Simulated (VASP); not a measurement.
Input:

```
CELL_PARAMETERS angstrom
      0.00000     1.99339     1.99339
      1.99339     0.00000     1.99339
      1.99339     1.99339     0.00000
ATOMIC_POSITIONS crystal
  V  0.00000 0.00000 0.00000
  N  0.50000 0.50000 0.50000
```

Level of theory: AM05 GGA, VASP's PBE PAW potentials (set 64) (plane waves; VASP). Numerical set-up: 520 eV cut-off, 15×15×15 Γ-centred mesh, first-order Methfessel-Paxton smearing of 0.10 eV, potentials V_sv N.

Give the stress tensor in GPa (positive for a compressed cell).

```
24.30   0.00   0.00
 0.00  24.30   0.00
 0.00   0.00  24.30
```
The pressure is its mean diagonal, 24.30 GPa.

The compound is VN in the rock salt structure, which distorts at low temperature. This cell is one point of a volume scan, at 0.94 of the reference volume. The run is not spin-polarised, so no magnetic state was tried. VASP warned that the highest band is occupied, so more bands are needed.
